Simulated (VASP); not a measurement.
OSZICAR of a VASP run on NbC (rock salt):

OSZICAR:
```
       N       E                     dE             d eps       ncg     rms          rms(c)
DAV:   1     0.145313096112E+03    0.14531E+03   -0.91936E+03  2496   0.141E+03
DAV:   2    -0.160417267069E+02   -0.16135E+03   -0.15379E+03  2884   0.486E+02
DAV:   3    -0.248537600754E+02   -0.88120E+01   -0.85517E+01  3624   0.927E+01
DAV:   4    -0.253845532484E+02   -0.53079E+00   -0.52760E+00  3748   0.229E+01
DAV:   5    -0.254105810465E+02   -0.26028E-01   -0.26010E-01  3896   0.418E+00    0.125E+01
DAV:   6    -0.219682785822E+02    0.34423E+01   -0.18850E+01  3880   0.374E+01    0.390E+00
DAV:   7    -0.218036948347E+02    0.16458E+00   -0.85341E-01  3584   0.943E+00    0.219E+00
DAV:   8    -0.217894568296E+02    0.14238E-01   -0.13440E-01  3160   0.377E+00    0.510E-01
DAV:   9    -0.217876009746E+02    0.18559E-02   -0.20029E-02  3468   0.112E+00    0.294E-01
DAV:  10    -0.217877316422E+02   -0.13067E-03   -0.12347E-03  3788   0.444E-01    0.995E-02
DAV:  11    -0.217876641374E+02    0.67505E-04   -0.47505E-04  3168   0.159E-01    0.262E-02
DAV:  12    -0.217876636962E+02    0.44122E-06   -0.35654E-05  3772   0.836E-02    0.788E-03
DAV:  13    -0.217876635470E+02    0.14920E-06   -0.10331E-06  3784   0.106E-02    0.563E-03
DAV:  14    -0.217876635363E+02    0.10672E-07   -0.39042E-07  3052   0.113E-02
   1 F= -.21787664E+02 E0= -.21787407E+02  d E =-.769342E-03
```

Which electronic solver shows in the log?

It is blocked Davidson (ALGO = Normal, or the opening steps of other solvers). The INCAR had ALGO = Normal.

Can the final energy be trusted as converged?

Self-consistency was reached. It stopped with EDIFF = 1E-7, NELM = 100 (PBEsol GGA, plane waves, VASP's PBE PAW potentials (set 64)).

The compound is NbC in the rock salt structure. This cell is one point of a volume scan, at 1.06 of the reference volume. The electron count is odd and the run is not spin-polarised, which forces a metal.
